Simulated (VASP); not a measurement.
Output of a VASP run:

File OSZICAR:
```
       N       E                     dE             d eps       ncg     rms          rms(c)
DAV:   1     0.426416662280E+01    0.42642E+01   -0.39036E+03  2144   0.868E+02
DAV:   2    -0.196067993983E+02   -0.23871E+02   -0.23260E+02  2944   0.123E+02
DAV:   3    -0.198759050425E+02   -0.26911E+00   -0.26868E+00  2640   0.157E+01
DAV:   4    -0.198764655622E+02   -0.56052E-03   -0.57087E-03  3216   0.661E-01
DAV:   5    -0.198764659452E+02   -0.38304E-06   -0.40574E-06  2768   0.124E-02    0.552E+00
DAV:   6    -0.185742505779E+02    0.13022E+01   -0.28759E+00  2296   0.986E+00    0.257E+00
DAV:   7    -0.183877092567E+02    0.18654E+00   -0.92527E-01  2728   0.564E+00    0.876E-01
DAV:   8    -0.183837774525E+02    0.39318E-02   -0.14378E-02  2224   0.131E+00    0.164E-01
DAV:   9    -0.183837068230E+02    0.70630E-04   -0.14051E-03  2768   0.232E-01    0.550E-02
DAV:  10    -0.183836774755E+02    0.29347E-04   -0.45897E-05  2680   0.554E-02    0.193E-02
DAV:  11    -0.183836759485E+02    0.15271E-05   -0.12808E-06  2984   0.111E-02    0.513E-03
DAV:  12    -0.183836760663E+02   -0.11779E-06   -0.12750E-08  1976   0.102E-03    0.218E-03
DAV:  13    -0.183836760305E+02    0.35772E-07   -0.40823E-09  1488   0.553E-04
   1 F= -.18383676E+02 E0= -.18383676E+02  d E =0.000000E+00
```

OUTCAR:
```
------------------------ aborting loop because EDIFF is reached ----------------------------------------
  FORCE on cell =-STRESS in cart. coord.  units (eV):
  Direction    XX          YY          ZZ          XY          YZ          ZX
  --------------------------------------------------------------------------------------
  Total        0.0594418      0.0594418     -0.2940220     -0.0000000     -0.0000000      0.0000000
  in kB        3.7408061      3.7408047    -18.5034547     -0.0000000     -0.0000000      0.0000000
  external PRESSURE =      -3.6739480 kB  Pullay stress =       0.0000000 kB
  volume of cell :       25.46
      direct lattice vectors                 reciprocal lattice vectors
     1.498912301 -2.596191802  0.000000000     0.333575220 -0.192589777  0.000000000
     1.498912301  2.596191802  0.000000000     0.333575220  0.192589777  0.000000000
     0.000000000  0.000000000  3.271106083     0.000000000  0.000000000  0.305706992
 POSITION                                       TOTAL-FORCE (eV/Angst)
 -----------------------------------------------------------------------------------
      0.00000      0.00000      0.00000         0.000000      0.000000      0.000000
      1.49891      0.86540      1.63555         0.000000     -0.000000      0.000000
      1.49891     -0.86540      1.63555        -0.000000     -0.000000      0.000000
 -----------------------------------------------------------------------------------
    total drift:                                0.000000     -0.000000      0.000000
  FREE ENERGIE OF THE ION-ELECTRON SYSTEM (eV)
  ---------------------------------------------------
  free  energy   TOTEN  =       -18.3836760305 eV

  energy  without entropy=      -18.3836760305  energy(sigma->0) =      -18.38367603

 total charge

# of ion       s       p       d       tot
------------------------------------------
    1        0.357   0.354   0.000   0.710
    2        0.672   1.345   0.000   2.017
    3        0.672   1.345   0.000   2.017
--------------------------------------------------
tot          1.701   3.044   0.000   4.745
```
(Selected blocks of OUTCAR.)

**POSCAR**
```
AlB2
1
    1.4989123012    -2.5961918021    -0.0000000000
    1.4989123012     2.5961918021    -0.0000000000
   -0.0000000000     0.0000000000     3.2711060826
Al B
1 2
Direct
  0.0000000000   0.0000000000   1.0000000000
  0.3333330000   0.6666670000   0.5000000000
  0.6666670000   0.3333330000   0.5000000000
```

### Question
Reconstruct the remaining input files.

### Answer
Several could match; the one computed here: the input of the run itself, PBEsol GGA, plane waves, VASP's PBE PAW potentials (set 64).

KPOINTS:
```
Automatic mesh
0
Gamma
13 13 11
0 0 0
```

### INCAR
```
SYSTEM = AlB2
PREC = Accurate
ENCUT = 520
EDIFF = 1E-7
NELM = 100
ALGO = Normal
LREAL = .FALSE.
LASPH = .TRUE.
ISMEAR = -5
GGA = PS
LWAVE = .FALSE.
LCHARG = .TRUE.
LORBIT = 11
NEDOS = 601
ISIF = 2
LEFG = .TRUE.
```

POTCAR, in this order: Al B (PBE.64 set). Program: vasp_std.

For a metal the tetrahedron method with Blöchl corrections gives inexact stress and forces.

The compound is AlB2 in the AlB2 type structure. It was relaxed first. The electron count is odd and the run is not spin-polarised, which forces a metal.
